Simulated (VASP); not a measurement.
These are rev-vdW-DF2, VASP's PBE PAW potentials (set 64) (plane waves; VASP) values and carry that method's errors.

VASP ran on this input.

**KPOINTS**
```
k-points along high-symmetry lines
10
Line-mode
Reciprocal
  0.000000   0.000000   0.000000 ! GAMMA
  0.000000   0.500000   0.000000 ! M

  0.000000   0.500000   0.000000 ! M
 -0.333333   0.666667   0.000000 ! K

 -0.333333   0.666667   0.000000 ! K
  0.000000   0.000000   0.000000 ! GAMMA

  0.000000   0.000000   0.000000 ! GAMMA
  0.000000   0.000000   0.500000 ! A

  0.000000   0.000000   0.500000 ! A
  0.000000   0.500000   0.500000 ! L

  0.000000   0.500000   0.500000 ! L
 -0.333333   0.666667   0.500000 ! H

 -0.333333   0.666667   0.500000 ! H
  0.000000   0.000000   0.500000 ! A

  0.000000   0.500000   0.500000 ! L
  0.000000   0.500000   0.000000 ! M

 -0.333333   0.666667   0.500000 ! H
 -0.333333   0.666667   0.000000 ! K
```

### INCAR
```
# general
SYSTEM   = Tb
PREC     = Accurate
ENCUT    = 520   # plane-wave cut-off (eV)
LREAL    = .FALSE.   # projection in real space or not
LASPH    = .TRUE.   # aspherical one-centre terms
ICHARG   = 11   # fixed density

# electronic loop
EDIFF    = 1E-7   # SCF stop (eV)
NELM     = 100   # most electronic steps
ALGO     = Normal
LMAXMIX  = 6

# smearing
ISMEAR   = 0   # Gaussian
SIGMA    = 0.05   # width (eV)

# functional
GGA      = MK
LUSE_VDW = .TRUE.
AGGAC    = 0.0
PARAM1   = 0.1234568
PARAM2   = 0.7114
ZAB_VDW  = -1.8867

# output
LWAVE    = .FALSE.
LCHARG   = .FALSE.
LORBIT   = 11
```

**POSCAR**
```
Tb
5.5958790
  0.3199272932  -0.5541302468   0.0000000000
  0.3199272932   0.5541302468   0.0000000000
  0.0000000000   0.0000000000   1.0000000656
Tb
2
Cart
  0.3199272932   0.1847104517   0.2500000164
  0.3199272932  -0.1847104517   0.7500000492
```

POTCAR, in this order: Tb_3 (PBE.64 set). Program: vasp_std. Read from the step before: CHGCAR.

Output

OSZICAR:
```
       N       E                     dE             d eps       ncg     rms          rms(c)
DAV:   1     0.477075940128E+02    0.47708E+02   -0.90270E+03  2340   0.124E+03
DAV:   2    -0.255073496553E+01   -0.50258E+02   -0.48993E+02  2460   0.258E+02
DAV:   3    -0.489146323984E+01   -0.23407E+01   -0.21697E+01  3189   0.322E+01
DAV:   4    -0.494165579816E+01   -0.50193E-01   -0.49611E-01  2672   0.465E+00
DAV:   5    -0.494299589261E+01   -0.13401E-02   -0.13381E-02  3286   0.604E-01
DAV:   6    -0.494302191267E+01   -0.26020E-04   -0.26019E-04  2934   0.742E-02
DAV:   7    -0.494302290554E+01   -0.99287E-06   -0.99302E-06  3360   0.110E-02
DAV:   8    -0.494302292941E+01   -0.23871E-07   -0.23615E-07  2353   0.153E-03
   1 F= -.49430229E+01 E0= -.49409449E+01  d E =-.415604E-02
```

### OUTCAR
```
 val. band max:        3.3442683566   @ k =  -0.1481   0.5741   0.0000

 cond. band min:       3.3741726859   @ k =   0.0000   0.5000   0.4444



 k-point     1 :       0.0000    0.0000    0.0000
  band No.  band energies     occupation
      1     -19.6451      2.00000
      2     -18.9581      2.00000
      3     -18.9581      2.00000
      4     -18.8263      2.00000
      5     -18.8263      2.00000
      6     -18.7699      2.00000
      7      -1.6695      2.00000
      8       1.1147      2.00000
      9       4.9155      0.00000
     10       5.0428      0.00000
     11       5.0428      0.00000
     12       5.4454      0.00000
     13       5.7787      0.00000

 k-point     2 :       0.0000    0.0556    0.0000
  band No.  band energies     occupation
      1     -19.6372      2.00000
      2     -18.9746      2.00000
      3     -18.9638      2.00000
      4     -18.8440      2.00000
      5     -18.8283      2.00000
      6     -18.7737      2.00000
      7      -1.5917      2.00000
      8       1.1896      2.00000
      9       4.7956      0.00000
     10       4.8238      0.00000
     11       5.1161      0.00000
     12       5.6104      0.00000
     13       5.6964      0.00000

 k-point     3 :       0.0000    0.1111    0.0000
  band No.  band energies     occupation
      1     -19.6138      2.00000
      2     -19.0223      2.00000
      3     -18.9799      2.00000
      4     -18.8942      2.00000
      5     -18.8343      2.00000
      6     -18.7852      2.00000
      7      -1.3638      2.00000
      8       1.4033      2.00000
      9       4.4411      0.00000
     10       4.4697      0.00000
     11       5.3345      0.00000
     12       5.4502      0.00000
     13       5.8990      0.00000

 k-point     4 :       0.0000    0.1667    0.0000
  band No.  band energies     occupation
      1     -19.5764      2.00000
      2     -19.0953      2.00000
      3     -19.0038      2.00000
      4     -18.9690      2.00000
...
```

The 4f electrons are frozen in the core of the lanthanide potential, so 4f levels and their magnetism are missing, and the run is not spin-polarised. Tb is a metal: the number of filled bands changes along the path, and the "val. band max" and "cond. band min" lines only give the levels nearest the Fermi level at the sampled k-points, not the edges of a gap. The density is held fixed in this step, so its total energy and stress have no physical meaning.

The compound is Tb in the hcp structure. It was relaxed first.
